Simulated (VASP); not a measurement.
Input:

```yaml
crystal:
  lattice:
    - [1.21215, -2.09950, 0.00000]
    - [1.21215, 2.09950, 0.00000]
    - [0.00000, 0.00000, 3.90891]
  atoms:
    - { symbol: Co, position: [0.33333, 0.66667, 0.25000], spin: 1.5 }
    - { symbol: Co, position: [0.66667, 0.33333, 0.75000], spin: 1.5 }
```

All values below come from LDA (Ceperley-Alder, Perdew-Zunger), VASP's LDA PAW potentials (set 64) (plane waves; VASP 6.6.1). Run with 480 eV cut-off, 24×24×12 Γ-centred mesh, first-order Methfessel-Paxton smearing of 0.10 eV, potentials Co.

Each row applies one change to this cell, which was relaxed at other settings and keeps the small stress of the first row; at a fixed cut-off the stress holds a Pulay part, so it need not integrate to ΔE exactly. Stress is in GPa, positive when the cell is compressed.

```json
[
 {"change": "none", "ΔE (meV/atom)": "0.0", "σxx": "0.63", "σyy": "0.63", "σzz": "0.47", "largest shear component, with its sign (GPa)": "0.00", "largest force (eV/Å)": "0.000", "moment (μB)": "2.98"},
 {"change": "atom 2 (Co) moved by 0.020 Å along x", "ΔE (meV/atom)": "0.3", "σxx": "0.64", "σyy": "0.64", "σzz": "0.50", "largest shear component, with its sign (GPa)": "-0.46", "largest force (eV/Å)": "0.067", "moment (μB)": "2.98"},
 {"change": "atom 2 (Co) moved by -0.020 Å along x", "ΔE (meV/atom)": "0.3", "σxx": "0.64", "σyy": "0.64", "σzz": "0.50", "largest shear component, with its sign (GPa)": "0.46", "largest force (eV/Å)": "0.067", "moment (μB)": "2.98"},
 {"change": "atom 2 (Co) moved by 0.040 Å along x", "ΔE (meV/atom)": "1.4", "σxx": "0.66", "σyy": "0.67", "σzz": "0.58", "largest shear component, with its sign (GPa)": "-0.92", "largest force (eV/Å)": "0.135", "moment (μB)": "2.98"},
 {"change": "atom 2 (Co) moved by -0.040 Å along x", "ΔE (meV/atom)": "1.4", "σxx": "0.66", "σyy": "0.67", "σzz": "0.58", "largest shear component, with its sign (GPa)": "0.92", "largest force (eV/Å)": "0.135", "moment (μB)": "2.98"},
 {"change": "atom 2 (Co) moved by 0.070 Å along x", "ΔE (meV/atom)": "4.2", "σxx": "0.69", "σyy": "0.74", "σzz": "0.85", "largest shear component, with its sign (GPa)": "-1.61", "largest force (eV/Å)": "0.233", "moment (μB)": "2.98"},
 {"change": "atom 2 (Co) moved by -0.070 Å along x", "ΔE (meV/atom)": "4.2", "σxx": "0.69", "σyy": "0.74", "σzz": "0.85", "largest shear component, with its sign (GPa)": "1.61", "largest force (eV/Å)": "0.233", "moment (μB)": "2.98"},
 {"change": "atom 2 (Co) moved by 0.100 Å along x", "ΔE (meV/atom)": "8.4", "σxx": "0.71", "σyy": "0.86", "σzz": "1.30", "largest shear component, with its sign (GPa)": "-2.32", "largest force (eV/Å)": "0.328", "moment (μB)": "2.99"},
 {"change": "atom 2 (Co) moved by -0.100 Å along x", "ΔE (meV/atom)": "8.4", "σxx": "0.71", "σyy": "0.86", "σzz": "1.30", "largest shear component, with its sign (GPa)": "2.32", "largest force (eV/Å)": "0.328", "moment (μB)": "2.99"},
 {"change": "atom 2 (Co) moved by 0.140 Å along x", "ΔE (meV/atom)": "16.2", "σxx": "0.68", "σyy": "1.10", "σzz": "2.17", "largest shear component, with its sign (GPa)": "-3.23", "largest force (eV/Å)": "0.453", "moment (μB)": "2.99"},
 {"change": "atom 2 (Co) moved by -0.140 Å along x", "ΔE (meV/atom)": "16.2", "σxx": "0.68", "σyy": "1.10", "σzz": "2.17", "largest shear component, with its sign (GPa)": "3.23", "largest force (eV/Å)": "0.453", "moment (μB)": "2.99"},
 {"change": "atom 2 (Co) moved by 0.180 Å along x", "ΔE (meV/atom)": "26.4", "σxx": "0.65", "σyy": "1.42", "σzz": "3.27", "largest shear component, with its sign (GPa)": "-4.14", "largest force (eV/Å)": "0.574", "moment (μB)": "3.00"},
 {"change": "atom 2 (Co) moved by -0.180 Å along x", "ΔE (meV/atom)": "26.4", "σxx": "0.65", "σyy": "1.42", "σzz": "3.27", "largest shear component, with its sign (GPa)": "4.14", "largest force (eV/Å)": "0.574", "moment (μB)": "3.00"}
]
```

Failed runs are left out, and for metals the shear rows, which the mesh's noise covers.

The compound is Co in the hcp structure. The spin order is the one that the start imposed; others were not tried in this run.
